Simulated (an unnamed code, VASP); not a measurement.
**Ti12As (Ti(0001)-(r3xr3)R30-As, hcp site) in two plane-wave programs**

Aim: how closely do two programs agree when they are given the same cell, functional and k mesh? Of the first pair: The structure shown is the start of the unnamed-code relaxation below; VASP solves that cell, so the two are compared at the walk's first step.

Method: plane waves, with VASP 6.6.1 beside it; PBE with D3(BJ), in the unnamed code.

**1. The structure**

The cell holds 13 atoms: 12 Ti and 1 As. Cell: a = 5.110 Å, b = 5.110 Å, c = 26.306 Å, α = 90.0°, β = 90.0°, γ = 60.0°. Vacuum lies along c.

**2. The unnamed code: relaxation, PBE with D3(BJ)**

The unnamed code runs on its default PAW (the set named soft_2) files.

The two programs are compared at the cell with which this relaxation starts, whose forces are those of its first step.

File input.yaml:

```yaml
crystal:
  lattice:
    - [5.1095498823, 0.0, 0.0]
    - [2.5547749412, 4.425, 0.0]
    - [0.0, 0.0, 26.3060732419]
  atoms:
    - { symbol: Ti, position: [0.0, 0.33333333, 0.3231193011] }
    - { symbol: Ti, position: [0.33333333, 0.66666667, 0.3231193011] }
    - { symbol: Ti, position: [0.66666667, 0.0, 0.3231193011] }
    - { symbol: Ti, position: [0.0, 0.0, 0.4121595762] }
    - { symbol: Ti, position: [0.33333333, 0.33333333, 0.4121595762] }
    - { symbol: Ti, position: [0.66666667, 0.66666667, 0.4121595762] }
    - { symbol: Ti, position: [0.0, 0.33333333, 0.5011998514] }
    - { symbol: Ti, position: [0.33333333, 0.66666667, 0.5011998514] }
    - { symbol: Ti, position: [0.66666667, 0.0, 0.5011998514] }
    - { symbol: Ti, position: [0.0, 0.0, 0.5902401266] }
    - { symbol: Ti, position: [0.33333333, 0.33333333, 0.5902401266] }
    - { symbol: Ti, position: [0.66666667, 0.66666667, 0.5902401266] }
    - { symbol: As, position: [0.6666666667, 1.0, 0.6768806989] }
kpoints:
  mp_grid: { grid: [6, 6, 1] }
hamiltonian:
  xc: pbe
  dispersion: d3bj
scf:
  occupations: { method: fermi_dirac, width: 0.1 }
  convergence: { dr2_threshold: 1.0e-08 }
efield:
  axis: 3
  dipole_correction: true
  ramp_position: 0.97
  ramp_width: 0.06
relax:
  f_tol: 0.015
  max_steps: 90
  constraints: [{ sites: [0, 1, 2, 3, 4, 5] }]
output:
  write_potential: true
  write_density: true
  volumetric_format: npy
```

Launch:

```
> dft run input.yaml --threads 4 --pin off --max-ram 6144MiB --backend cpu --events-out ev --progress --plain --runs-dir out
```

Numbers of over 12 decimals in the logs are rounded to 6 here.

Output:

```text
Engine: dft, aarch64-unknown-linux-gnu
Pseudopotentials: kind: paw
Pseudopotential: Ti, paw, valence charge 12, recommended cutoff 420 eV (normal), Ti.paw
Pseudopotential: As, paw, valence charge 15, recommended cutoff 420 eV (normal), As.paw
Functional definition: PBE
  parameter kappa = 0.804
  parameter beta = 0.066725
  exchange = pbe_x(kappa = kappa, mu = beta*pi^2/3)
  correlation = pbe_c(beta = beta)
Crystal: 13 atoms, lattice volume = 594.774 Å³
Basis set: ecut = 420 eV, 11685 PW (Γ), exchange–correlation on 72×72×360 points (8 copies of the dense FFT grid, shifted against one another)
Bands: 96, of which v1, the nominal top of the filled ones, is band 80 counted from 1 (79 counted from 0)
Symmetry: 6 space group operations
Space group: P31m (ITA 157), of the structure as read, at distance tolerance 8.4e-5 Å
k-points: 7 of 36 (time reversal used)
Non-local potential: Ti, projectors of the file, l = 0: 3, l = 1: 2, l = 2: 3, l = 3: 1
Non-local potential: As, projectors of the file, l = 0: 2, l = 1: 2, l = 2: 3, l = 3: 1
PAW form: soft (Blöchl's): semilocal exchange-correlation on the pseudo side does not see the compensation charge
PAW one-centre angular grid: Ti, 590 points (default); XC on 64 Gauss nodes
PAW one-centre angular grid: As, 590 points (default); XC on 64 Gauss nodes
Initial density: superposition of atomic densities (neutral atoms: chi_scale 0, normalization atom), corrected by the library's trained network
Initial wavefunctions: pseudopotential atomic-orbital guess
Functional: x = pbe(κ = 0.804, μ = 0.219515), c = pbe(β = 0.066725)
SCF iter   1: F=—  HF=-34853.922083 eV  |F-HF|=—  |Δ(HF+E_count)|=         —  Δρ=7.93e-3  dr2=7.68e0  ethr=1.77e-3  p=-0.179 e·Å  D=-5.46e-2 V/Å  ΔV_dip=1.44 eV  dr2_dipole=3.62e0  V_vac-E_F(+/−)=5.49/4.05 eV  ⟨swp⟩=10.1  Hψ=3017  notcnv=0
efield: sawtooth ramp at fractional position 0.9700 (set: `efield.ramp_position`, or a place that a band, a saddle search or an elastic batch's reference lends), width 0.0600; the density the first Hamiltonian is built on has a dipole p = -0.179 e·Å; the dipole correction subtracts the counter field D = -5.46e-2 V/Å, which shifts the + side's vacuum level by +1.44 eV against the − side's; the planar-averaged density in the ramp window peaks in size at 6.8e-5 e/Å³
preconditioner: auto → LDOS  [metal: Δε(μ)=0.000 eV  Ē_g=2.445 eV  σ=0.100 eV  W_gap=0.00  n_scr=96 (ndim 8)  ℏωp=11.1 eV  f_vac=0.531  D(μ)=20.28/eV (n_scr^D=140)  β→1.0]
SCF iter   2: F=—  HF=-34853.803787 eV  |F-HF|=—  |Δ(HF+E_count)|=   1.18e-1  Δρ=3.31e-3  dr2=4.28e-1  ethr=1.77e-3  p=-0.069 e·Å  D=-2.11e-2 V/Å  ΔV_dip=0.56 eV  dr2_dipole=2.54e-2  V_vac-E_F(+/−)=4.92/4.36 eV  ⟨swp⟩=2.9  Hψ=987  notcnv=0
SCF iter   3: F=—  HF=-34853.784889 eV  |F-HF|=—  |Δ(HF+E_count)|=   1.89e-2  Δρ=1.22e-3  dr2=5.76e-2  ethr=2.69e-4  p=-0.122 e·Å  D=-3.70e-2 V/Å  ΔV_dip=0.97 eV  dr2_dipole=1.96e-2  V_vac-E_F(+/−)=5.34/4.36 eV  ⟨swp⟩=2.1  Hψ=920  notcnv=0
SCF iter   4: F=—  HF=-34853.780696 eV  |F-HF|=—  |Δ(HF+E_count)|=   4.19e-3  Δρ=3.10e-4  dr2=1.50e-3  ethr=3.62e-5  p=-0.103 e·Å  D=-3.14e-2 V/Å  ΔV_dip=0.83 eV  dr2_dipole=5.39e-6  V_vac-E_F(+/−)=5.21/4.38 eV  ⟨swp⟩=3.0  Hψ=1060  notcnv=0
SCF iter   5: F=—  HF=-34853.780746 eV  |F-HF|=—  |Δ(HF+E_count)|=   5.08e-5  Δρ=1.40e-4  dr2=1.80e-4  ethr=9.46e-7  p=-0.105 e·Å  D=-3.19e-2 V/Å  ΔV_dip=0.84 eV  dr2_dipole=2.55e-5  V_vac-E_F(+/−)=5.23/4.39 eV  ⟨swp⟩=3.1  Hψ=1077  notcnv=0
SCF iter   6: F=—  HF=-34853.780809 eV  |F-HF|=—  |Δ(HF+E_count)|=   6.24e-5  Δρ=6.10e-5  dr2=2.99e-5  ethr=1.13e-7  p=-0.104 e·Å  D=-3.16e-2 V/Å  ΔV_dip=0.83 eV  dr2_dipole=6.77e-6  V_vac-E_F(+/−)=5.23/4.39 eV  ⟨swp⟩=2.4  Hψ=851  notcnv=0
SCF iter   7: F=—  HF=-34853.780899 eV  |F-HF|=—  |Δ(HF+E_count)|=   9.00e-5  Δρ=2.41e-5  dr2=5.23e-6  ethr=1.88e-8  p=-0.103 e·Å  D=-3.14e-2 V/Å  ΔV_dip=0.83 eV  dr2_dipole=7.46e-7  V_vac-E_F(+/−)=5.23/4.40 eV  ⟨swp⟩=2.1  Hψ=1214  notcnv=0
SCF iter   8: F=—  HF=-34853.780766 eV  |F-HF|=—  |Δ(HF+E_count)|=   1.33e-4  Δρ=8.25e-6  dr2=9.45e-7  ethr=3.29e-9  p=-0.103 e·Å  D=-3.14e-2 V/Å  ΔV_dip=0.83 eV  dr2_dipole=2.24e-7  V_vac-E_F(+/−)=5.22/4.40 eV  ⟨swp⟩=2.4  Hψ=1218  notcnv=0
SCF iter   9: F=—  HF=-34853.780766 eV  |F-HF|=—  |Δ(HF+E_count)|=   2.85e-7  Δρ=2.82e-6  dr2=7.12e-8  ethr=5.94e-10  p=-0.103 e·Å  D=-3.14e-2 V/Å  ΔV_dip=0.83 eV  dr2_dipole=1.45e-8  V_vac-E_F(+/−)=5.22/4.40 eV  ⟨swp⟩=2.9  Hψ=1267  notcnv=0
SCF iter  10: F=—  HF=-34853.780766 eV  |F-HF|=—  |Δ(HF+E_count)|=   7.06e-8  Δρ=9.90e-7  dr2=1.14e-8  ethr=6.29e-12  p=-0.103 e·Å  D=-3.14e-2 V/Å  ΔV_dip=0.83 eV  dr2_dipole=2.23e-9  V_vac-E_F(+/−)=5.22/4.40 eV  ⟨swp⟩=11.1  Hψ=4973  notcnv=0
[...]
SCF converged after 6 iterations
Free energy (F): -34854.563403 eV
Harris-Foulkes:  -34854.563403 eV  (|F-HF|=1.15e-8)
Internal energy: -34853.913040 eV  (E = F + TS)
E sigma→0 (E₀):  -34854.238222 eV
Entropy (-TS):   -0.650363 eV (-50.028 meV/atom)
Fermi energy:    2.220531 eV
Dipole field:    D = -0.025191 V/Å  (p = -0.082801 e·Å, saw-weighted, corrected)
Work function:   Φ+ = 5.0738 eV   Φ− = 4.4111 eV
Levels:          The Fermi level and band energies are counted from a zero that moves with the ramp; work functions are not
--- Per-component energies (eV) ---
  E_band       = -3835.435595
  E_kinetic    = 3365.395729
  E_local      = -181182.318490  (includes V_loc(G=0)·N_el)
  E_nonlocal   = -569.786516
  E_hartree    = 88954.067330
  E_xc         = -1243.012824
  E_vxc        = -1534.465361  (∫ρ·V_xc dr)
  E_paw        = -14406.912996  (= ΣΔE_a)
  E_vpaw       = -1819.614263  (= ΣTr[D̂ρ^β])
  E_aug_tail   = 0.001474  (compensation charges beyond the density's cutoff)
  E_efield     = 0.001043  (sawtooth field / dipole correction)
  E_vefield    = -2.782028  (∫n·V_field dr)
  E_ewald      = 70234.506146
  E_disp       = -5.853936  (pairwise vdW)
  E_smearing   = -0.650363  (= −TS)
  E_closure    = 0.000000  (closes the sum)
  Σ components = -34854.563403   (vs F -34854.563403, Δ=0.00e0)
--- Forces (eV/Å), atoms counted from 1 ---
  atom   1  Ti     0.00000000     0.00000000     0.67956663
  atom   2  Ti     0.00000000     0.00000000     0.67956663
  atom   3  Ti     0.00000000     0.00000000     0.64185090
  atom   4  Ti     0.13305882    -0.00000000    -0.66765079
  atom   5  Ti    -0.06652941     0.11523232    -0.66765079
  atom   6  Ti    -0.06652941    -0.11523232    -0.66765079
  atom   7  Ti     0.00000000     0.00000000     0.00167064
  atom   8  Ti     0.00000000    -0.00000000     0.00167064
  atom   9  Ti     0.00000000    -0.00000000    -0.00025471
  atom  10  Ti     0.00178632    -0.00000000     0.00144006
  atom  11  Ti    -0.00089316     0.00154699     0.00144006
  atom  12  Ti    -0.00089316    -0.00154699     0.00144006
  atom  13  As     0.00000000     0.00000000    -0.00545791
  max |Σ_I F_I| component: 1.94e-5 eV/Å
--- Band table (eV; the first three rows and the last of 7) ---
  k-point 0: bands = [... 76 lower, 2.1581, 2.1581, 2.1630, 2.2215, 2.3272, 2.3272, 2.5064, 2.5064, ... 12 higher]
  k-point 1: bands = [... 76 lower, 2.0920, 2.1083, 2.1892, 2.2433, 2.3215, 2.3575, 2.5030, 2.5255, ... 12 higher]
  k-point 2: bands = [... 76 lower, 1.7585, 1.9206, 2.0856, 2.3090, 2.3582, 2.3778, 2.4776, 2.5058, ... 12 higher]
  k-point 6: bands = [... 76 lower, 1.6850, 1.6850, 2.2513, 2.2601, 2.2601, 2.6132, 2.6132, 2.6527, ... 12 higher]
--- Relaxed structure (6 steps of the walk, 6 accepted, 0 SCFs on fresh bases) ---
  F+E_penalty+E_count = -34854.56340297 eV   max|allowed force component| = 5.458e-3 eV/Å
  atoms:
    - { symbol: Ti, position: [-2.7755575615628914e-17, 0.333333, 0.3231193011] }
    - { symbol: Ti, position: [0.333333, 0.666667, 0.3231193011] }
    - { symbol: Ti, position: [0.666667, 0.0, 0.3231193011] }
    - { symbol: Ti, position: [-1.6666667277056908e-9, 0.0, 0.412160] }
    - { symbol: Ti, position: [0.333333, 0.333333, 0.412160] }
    - { symbol: Ti, position: [0.666667, 0.666667, 0.412160] }
    - { symbol: Ti, position: [-2.7755575615628914e-17, 0.333333, 0.500250] }
    - { symbol: Ti, position: [0.333333, 0.666667, 0.500250] }
    - { symbol: Ti, position: [0.666667, -3.6704405672369796e-19, 0.497863] }
    - { symbol: Ti, position: [-0.011304, -5.787998660166302e-19, 0.583355] }
    - { symbol: Ti, position: [0.344637, 0.322030, 0.583355] }
    - { symbol: Ti, position: [0.666667, 0.677970, 0.583355] }
    - { symbol: As, position: [0.666667, 1.000000, 0.656498] }
```

The job ended after 81 s (4 threads of Arm Neoverse V1, shared host; peak memory 1.5 GiB).

Reading the cycles: dr2 is the Hartree energy of the density residual (eV), the measure of convergence; HF is the Harris–Foulkes estimate of the energy, which meets the free energy F at convergence.

**3. VASP: single point, PBE with D3(BJ), start cell, pair 1**

The same cell, functional, mesh and smearing now go to VASP, with its own data sets.

Lines of VASP's logs that name or quote its potential files are left out.

File INCAR:

```
SYSTEM = Ti12As
PREC = Accurate
ENCUT = 400
EDIFF = 1E-06
NELM = 120
ISMEAR = -1
SIGMA = 0.1
LREAL = .FALSE.
ALGO = Normal
GGA = PE
IVDW = 12
NBANDS = 92
LASPH = .TRUE.
LORBIT = 11
LWAVE = .FALSE.
LCHARG = .FALSE.
ISIF = 2
LDIPOL = .TRUE.
IDIPOL = 3
DIPOL = 0.5 0.5 0.472
LVHAR = .TRUE.
GGA_COMPAT = .FALSE.
NELMDL = -8
KPAR = 4
```

File POSCAR:

```
Ti12As
1.0
    5.1095498823      0.0000000000      0.0000000000
    2.5547749412      4.4250000000      0.0000000000
    0.0000000000      0.0000000000     26.3060732419
Ti As
12 1
Direct
    0.0000000921      0.3333333333      0.3231193011
    0.3333334255      0.6666666667      0.3231193011
    0.6666667588      1.0000000000      0.3231193011
    0.0000000864      0.0000000000      0.4121595762
    0.3333334312      0.3333333276      0.4121595762
    0.6666667588      0.6666666724      0.4121595762
    0.0000000921      0.3333333333      0.5011998514
    0.3333334255      0.6666666667      0.5011998514
    0.6666667588      1.0000000000      0.5011998514
    0.0000000864      0.0000000000      0.5902401266
    0.3333334312      0.3333333276      0.5902401266
    0.6666667588      0.6666666724      0.5902401266
    0.6666667588      1.0000000000      0.6768806897
```

File KPOINTS:

```
Automatic mesh
0
Gamma
6 6 1
0 0 0
```

The projector-augmented-wave data sets are Ti_sv and As (PBE family, release 64).

Launch:

```
> mpirun -np 4 vasp_std
```

Output:

```text
[banner, memory and clock lines left out]
running    4 mpi-ranks, on    1 nodes
 distrk:  each k-point on    1 cores,    4 groups
 distr:  one band on    1 cores,    1 groups

 POSCAR found type information on POSCAR TiAs
 POSCAR found :  2 types and      13 ions
 LDA part: xc-table for (Slater+PW92), standard interpolation
 POSCAR, INCAR and KPOINTS ok, starting setup
 FFT: planning ... GRIDC
 FFT: planning ... GRID_SOFT
 FFT: planning ... GRID
 WAVECAR not read
 entering main loop
       N       E                     dE             d eps       ncg     rms          rms(c)
DAV:   1     0.171290265509E+04    0.17129E+04   -0.71801E+04  1552   0.138E+03
DAV:   2     0.147652302862E+03   -0.15653E+04   -0.15304E+04  1376   0.485E+02
DAV:   3    -0.610500897596E+02   -0.20870E+03   -0.20301E+03  2112   0.158E+02
DAV:   4    -0.106495973447E+03   -0.45446E+02   -0.44920E+02  1896   0.578E+01
DAV:   5    -0.111191297736E+03   -0.46953E+01   -0.46859E+01  2048   0.175E+01
DAV:   6    -0.111358641641E+03   -0.16734E+00   -0.16706E+00  2040   0.383E+00
DAV:   7    -0.111363800515E+03   -0.51589E-02   -0.51471E-02  2016   0.611E-01
DAV:   8    -0.111364069612E+03   -0.26910E-03   -0.26846E-03  2056   0.127E-01    0.289E+01
DAV:   9    -0.193396439228E+03   -0.82032E+02   -0.50975E+02  2112   0.768E+01    0.660E+01
DAV:  10    -0.188575414940E+03    0.48210E+01   -0.17050E+03  1964   0.627E+01    0.607E+01
DAV:  11    -0.101317227830E+03    0.87258E+02   -0.47019E+02  1972   0.535E+01    0.266E+01
DAV:  12    -0.993192524593E+02    0.19980E+01   -0.15649E+02  1904   0.302E+01    0.144E+01
DAV:  13    -0.963143877074E+02    0.30049E+01   -0.32271E+01  1848   0.131E+01    0.881E+00
DAV:  14    -0.961947384201E+02    0.11965E+00   -0.37955E+00  1784   0.538E+00    0.847E+00
[...]
DAV:  33    -0.945782919583E+02   -0.13913E-04   -0.23215E-06  1064   0.611E-03    0.541E-03
DAV:  34    -0.945783082820E+02   -0.16324E-04   -0.29725E-06  1040   0.711E-03    0.268E-03
DAV:  35    -0.945783149290E+02   -0.66470E-05   -0.98070E-07   936   0.388E-03    0.220E-03
DAV:  36    -0.945783223300E+02   -0.74011E-05   -0.78144E-07   872   0.331E-03    0.149E-03
DAV:  37    -0.945783259039E+02   -0.35739E-05   -0.51478E-07   856   0.263E-03    0.766E-04
DAV:  38    -0.945783284531E+02   -0.25491E-05   -0.33337E-07   816   0.151E-03    0.100E-03
DAV:  39    -0.945783299761E+02   -0.15230E-05   -0.22601E-07   784   0.133E-03    0.729E-04
DAV:  40    -0.945783307505E+02   -0.77440E-06   -0.16940E-07   792   0.769E-04
   1 F= -.10027764E+03 E0= -.99931381E+02  d E =-.692525E+00
```

Parts of OUTCAR (step 3):

```text
ion  position               nearest neighbor table
   1  0.000  0.333  0.323-   4 2.90   6 2.90   5 2.90
   2  0.333  0.667  0.323-   6 2.90   4 2.90   5 2.90
   3  0.667  0.000  0.323-   5 2.90   4 2.90   6 2.90
   4  0.000  0.000  0.412-   3 2.90   9 2.90   1 2.90   2 2.90   7 2.90   8 2.90
   5  0.333  0.333  0.412-   3 2.90   9 2.90   1 2.90   2 2.90   7 2.90   8 2.90
   6  0.667  0.667  0.412-   3 2.90   9 2.90   2 2.90   1 2.90   8 2.90   7 2.90
   7  0.000  0.333  0.501-  10 2.90   4 2.90  12 2.90   6 2.90  11 2.90   5 2.90
   8  0.333  0.667  0.501-  12 2.90   6 2.90  10 2.90   4 2.90  11 2.90   5 2.90
   9  0.667  0.000  0.501-  11 2.90   5 2.90  10 2.90   4 2.90  12 2.90   6 2.90
  10  0.000  0.000  0.590-  13 2.85   9 2.90   7 2.90   8 2.90
  11  0.333  0.333  0.590-  13 2.85   9 2.90   7 2.90   8 2.90
  12  0.667  0.667  0.590-  13 2.85   9 2.90   8 2.90   7 2.90
  13  0.667  0.000  0.677-  11 2.85  10 2.85  12 2.85

  LATTYP: Found a hexagonal cell.
 ALAT       =     5.1095498823
 C/A-ratio  =     5.1484130398

 Subroutine GETGRP returns: Found  6 space group operations
 (whereof  2 operations were pure point group operations)

The static configuration has the point symmetry C_1h.
 The point group associated with its full space group is C_3v.

 Found      7 irreducible k-points:

   k-points           NKPTS =      7   k-points in BZ     NKDIM =      7   number of bands    NBANDS=     92

   dimension x,y,z NGX =    36 NGY =   36 NGZ =  180
   dimension x,y,z NGXF=    72 NGYF=   72 NGZF=  360

   ENCUT  =  400.0 eV  29.40 Ry    5.42 a.u.   8.33  8.33 42.90*2*pi/ulx,y,z

   NELECT =     149.0000    total number of electrons

 k-points in reciprocal lattice and weights: Automatic mesh
   0.00000000  0.00000000  0.00000000       0.028
   0.16666667  0.00000000  0.00000000       0.167
   0.33333333 -0.00000000  0.00000000       0.167
   0.50000000  0.00000000  0.00000000       0.083
   0.33333333  0.16666667  0.00000000       0.167
   0.50000000  0.16666667  0.00000000       0.333
  -0.33333333  0.33333333  0.00000000       0.056

 dipolmoment           0.000000      0.000000      0.103675 electrons x Angstroem

 average (electrostatic) potential at core
       1 -80.7149       2 -80.7149       3 -80.7175       4 -80.5068       5 -80.5068
       6 -80.5068       7 -80.5448       8 -80.5448       9 -80.5224      10 -80.7726
      11 -80.7726      12 -80.7726      13 -53.8072

 E-fermi :   0.2616

 k-point     1 :       0.0000    0.0000    0.0000
  band No.  band energies     occupation
    ...
     73       0.1937      1.32693
     74       0.1937      1.32693
     75       0.2552      1.03196
     76       0.3681      0.51250
     77       0.3681      0.51250
     78       0.4824      0.19792
     79       0.5386      0.11792
     80       0.5424      0.11374
     81       0.5424      0.11374
     82       0.5757      0.08287
    ...

 k-point     2 :       0.1667    0.0000    0.0000
  band No.  band energies     occupation
    ...
     72       0.1100      1.63977
     73       0.1572      1.47904
     74       0.2350      1.13217
     75       0.2770      0.92288
     76       0.3625      0.53428
     77       0.3933      0.42250
     78       0.4736      0.21434
     79       0.5475      0.10837
     80       0.6335      0.04733
     81       0.6713      0.03268
    ...

 k-point     3 :       0.3333   -0.0000    0.0000
  band No.  band energies     occupation
    ...
     71      -0.2586      1.98904
     72      -0.1945      1.97930
     73      -0.0380      1.90471
     74       0.2013      1.29250
     75       0.3637      0.52969
     76       0.4023      0.39323
     77       0.4157      0.35274
     78       0.4663      0.22855
     79       0.5013      0.16668
     80       0.6442      0.04265
    ...

 Edisp (eV)   -5.69931

  Total     -14.03170   -14.03170   -17.22445    -0.00000     0.00000     0.00000
  in kB     -37.79801   -37.79801   -46.39850    -0.00000     0.00000     0.00000
  external pressure =      -40.66 kB  Pullay stress =        0.00 kB

  energy-cutoff  :      400.00
  volume of cell :      594.77
      direct lattice vectors                 reciprocal lattice vectors
     5.109549882  0.000000000  0.000000000     0.195711956 -0.112994350  0.000000000
     2.554774941  4.425000000  0.000000000     0.000000000  0.225988701  0.000000000
     0.000000000  0.000000000 26.306073242     0.000000000  0.000000000  0.038014035

 POSITION                                       TOTAL-FORCE (eV/Angst)
 -----------------------------------------------------------------------------------
      0.85159      1.47500      8.50000        -0.000000     -0.000000      0.676000
      3.40637      2.95000      8.50000        -0.000000     -0.000000      0.676000
      3.40637      0.00000      8.50000        -0.000000     -0.000000      0.685127
      0.00000      0.00000     10.84230         0.035404     -0.000000     -0.469731
      2.55478      1.47500     10.84230        -0.017702      0.030661     -0.469731
      5.10955      2.95000     10.84230        -0.017702     -0.030661     -0.469731
      0.85159      1.47500     13.18460        -0.000000     -0.000000      0.297314
      3.40637      2.95000     13.18460        -0.000000     -0.000000      0.297314
      3.40637      0.00000     13.18460        -0.000000     -0.000000      0.370448
      0.00000      0.00000     15.52690        -0.751915     -0.000000      0.368928
      2.55478      1.47500     15.52690         0.375957     -0.651177      0.368928
      5.10955      2.95000     15.52690         0.375957      0.651177      0.368928
      3.40637      0.00000     17.80607        -0.000000     -0.000000     -2.699793
 -----------------------------------------------------------------------------------
    total drift:                               -0.000000      0.000000     -0.004129

  FREE ENERGIE OF THE ION-ELECTRON SYSTEM (eV)
  ---------------------------------------------------
  free  energy   TOTEN  =      -100.2776440511 eV

  energy  without entropy=      -99.5851189439  energy(sigma->0) =      -99.93138150

 vacuum level on the upper side and lower side of the slab         5.489         4.659

 total charge
# of ion       s       p       d       tot
------------------------------------------
    1        2.245   6.062   1.873  10.180
    2        2.245   6.062   1.873  10.180
    3        2.245   6.062   1.873  10.180
    4        2.241   6.119   1.866  10.227
    5        2.241   6.119   1.866  10.227
    6        2.241   6.119   1.866  10.227
    7        2.243   6.119   1.864  10.226
    8        2.243   6.119   1.864  10.226
    9        2.241   6.123   1.862  10.226
   10        2.228   6.086   1.858  10.172
   11        2.228   6.086   1.858  10.172
   12        2.228   6.086   1.858  10.172
   13        1.285   1.330   0.013   2.627
--------------------------------------------------
tot         28.155  74.494  22.394 125.043

[... 3 further parts left out ...]
```

(Part 1 of 2 ends here.)

[Lines on the potential files, build, host, timing and source positions are cut from VASP's logs without a mark.]

[Logs are printed without paths, hosts, clocks, repeated set-up lines and the standing remarks that a program may print on its own settings, such as how far it seeks lower states.]

[Hosts, paths, dates, database ids (printed as entryN), source tags and the programs' standing remarks are cut or masked in the printed files.]

[VASP runs that did not converge can be left out without a line of their own.]
